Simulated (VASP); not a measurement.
```xyz
1
Lattice="0.0000 3.0731 3.1201 3.0870 0.0000 3.1201 3.0870 3.0731 0.0000" Properties=species:S:1:pos:R:3 pbc="T T T"
Sr     0.0000     0.0000     0.0000
```

The base run (VASP): PBE GGA, plane waves, VASP's PBE PAW potentials (set 64). Numerical set-up: 400 eV cut-off, 9×9×9 Γ-centred mesh, first-order Methfessel-Paxton smearing of 0.10 eV, potentials Sr_sv.

One setting is varied; ΔE counts from the base run. The base run took about 20 core-seconds. Costs are core time on shared hosts, one run each; read them as rough ratios.

Pressures at a finite cut-off, here 400 eV, hold a Pulay part, which wasn't tested here.

| setting | cost over the base run | electronic steps | ΔE (meV/atom) | pressure (GPa) |
|---|---|---|---|---|
| KPOINTS 5×5×5 Monkhorst-Pack mesh | about 1/4 | 11 | -15.9 | -0.96 |
| KPOINTS 4×4×4 Monkhorst-Pack mesh | about 1/3 | 11 | -4.3 | -0.93 |
| KPOINTS 7×7×7 Monkhorst-Pack mesh | within a factor of 2 | 11 | -4.5 | -0.76 |
| base run | reference | 11 | 0.0 | -0.84 |
| KPOINTS 11×11×11 Monkhorst-Pack mesh | within a factor of 2 | 11 | -4.5 | -0.83 |

Left out are runs that failed, have no time on record or changed the cell.

The compound is Sr in the fcc structure. The cell was not relaxed at this level, it is distorted from the ideal structure.
